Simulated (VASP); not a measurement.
SnS₂ (1T layered) is relaxed at rising pressure, each step from the one before. Symmetry mostly holds the structure type, and other phases were not tried. The mesh follows the cell, and a change of mesh leaves a small step in the series.

Here is the system:

```cif
data_S2Sn
_chemical_formula_sum 'Sn1 S2'
_space_group_name_H-M_alt 'P 1'
_space_group_IT_number 1
_cell_length_a 3.65136
_cell_length_b 3.65136
_cell_length_c 6.01594
_cell_angle_alpha 90.000
_cell_angle_beta 90.000
_cell_angle_gamma 120.000
loop_
_space_group_symop_operation_xyz
  'x, y, z'
loop_
_atom_site_label
_atom_site_type_symbol
_atom_site_fract_x
_atom_site_fract_y
_atom_site_fract_z
_atom_site_occupancy
Sn1 Sn 0.00000 0.00000 0.00000 1
S1 S 0.33333 0.66667 0.24488 1
S2 S 0.66667 0.33333 0.75512 1
```

Calculation: PBEsol GGA, VASP's PBE PAW potentials (set 64) (plane waves; VASP). Numerical set-up: 500 eV cut-off, 7×7×4 Γ-centred mesh, Gaussian smearing of 0.050 eV (at 45 GPa, where the cell is metallic, first-order Methfessel–Paxton smearing of 0.1 eV), potentials Sn_d S.

Without a dispersion term in the relaxation, distances and binding between the weakly bound layers, chains or molecules are unreliable, and so is what depends on them.

```tsv
P (GPa)	V (Å³/atom)	H − H(0) (eV/atom)	space group	k-mesh
0	23.15	0.000	P-3m1	7×7×4
5	___	___	P-3m1	7×7×4
10	18.89	1.273	P-3m1	7×7×5
45	___	___	P-3m1	11×11×7
```

Question: Some entries are withheld; supply them.

Answer: 
- 5, V (Å³/atom): 20.15
- 5, H − H(0) (eV/atom): 0.665
- 45, V (Å³/atom): 15.17
- 45, H − H(0) (eV/atom): 4.918

Pressures at which the relaxation failed are left out.

The compound is SnS2 in the 1T layered structure.
